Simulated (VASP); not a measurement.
Consider the following.

```
MgO
1.0
    3.00305     0.00000     0.00000
    0.00000     4.24695     0.00000
    0.00000     0.00000    27.14383
Mg O
8 8
Direct
  0.00000   0.00000   0.31088
  0.50000   0.50000   0.35825
  0.00000   0.00000   0.41782
  0.50000   0.50000   0.47158
  0.00000   0.00000   0.52842
  0.50000   0.50000   0.58218
  0.00000   0.00000   0.64175
  0.50000   0.50000   0.68912
  0.50000   0.00000   0.36053
  0.00000   0.50000   0.30744
  0.50000   0.00000   0.47214
  0.00000   0.50000   0.41692
  0.50000   0.00000   0.58308
  0.00000   0.50000   0.52786
  0.50000   0.00000   0.69256
  0.00000   0.50000   0.63947
```

Calculation: PBE GGA, VASP's PBE PAW potentials (set 64) (plane waves; VASP). Numerical set-up: PREC = Normal, 450 eV cut-off, 7×5×1 Γ-centred mesh, Gaussian smearing of 0.050 eV, potentials Mg O.

Q: What does the run give for the energy per atom (σ→0), band gap (on the k-mesh) with the smallest direct gap where there is one?

A: 
```json
{
 "band gap (on the k-mesh)": "2.07 eV",
 "smallest direct gap (on the k-mesh)": "2.07 eV",
 "energy per atom (σ→0)": "-5.743 eV/atom"
}
```

The absolute energy has meaning only against runs of the same code, potentials and settings.

The cell is a thin slab with vacuum, built from MgO (rock salt): (110) face.
